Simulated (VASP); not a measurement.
VASP runs on Y2Ga3Ag (space group P3m1) share one base input (PBEsol GGA, plane waves, VASP's PBE PAW potentials (set 64)) and change the settings named in each case.

INCAR:
```
ALGO = Normal
EDIFF = 1E-6
ENCUT = 300
GGA = PS
ISIF = 2
ISMEAR = -1
LASPH = T
LCHARG = F
LMAXMIX = 4
LREAL = F
LWAVE = F
NELM = 100
PREC = Accurate
SIGMA = 0.1
SYSTEM = Y2Ga3Ag
```

File KPOINTS:
```
Automatic mesh
0
Gamma
6 6 4
0 0 0
```

File POSCAR:
```
Y2Ga3Ag
1
    4.4615700000     0.0000000000     0.0000000000
   -2.2307850000     3.8638330000     0.0000000000
    0.0000000000     0.0000000000     7.2724600000
Y Ga Ag
2 3 1
Direct
  0.6666670000   0.3333330000   0.2399300000
  0.6666670000   0.3333330000   0.7581100000
  0.3333330000   0.6666670000   0.9693900000
  0.3333330000   0.6666670000   0.5475300000
  0.0000000000   0.0000000000   0.4544500000
  0.0000000000   0.0000000000   0.0305900000
```

POTCAR, in this order: Y_sv Ga_d Ag (PBE.64 set). Program: vasp_std.

```
change                                                                                                                                                              E (eV/atom)  P (GPa)  −TS (eV)
------------------------------------------------------------------------------------------------------------------------------------------------------------------  -----------  -------  --------
base run                                                                                                                                                                -5.1316    -2.45   -0.0619
GGA removed, POTCAR Y_sv Ga_d Ag (LDA.64 set)                                                                                                                           -5.3886    -5.04   -0.0615
GGA_COMPAT = .FALSE., LNONCOLLINEAR = .TRUE., LSORBIT = .TRUE., MAGMOM = 0.0 0.0 0.0 0.0 0.0 0.0 0.0 0.0 0.0 0.0 0.0 0.0 0.0 0.0 0.0 0.0 0.0 0.0, program vasp_ncl      -5.1561    -2.49   -0.0618
KPOINTS 4×4×2 Γ-centred mesh                                                                                                                                            -5.1353    -2.49   -0.0538
```
 Energies of different potentials or functionals have different zeros.

The structure comes from a computed database's Y2Ga3Ag entry; how it stands against other phases isn't given here. The cell was not relaxed at this level.
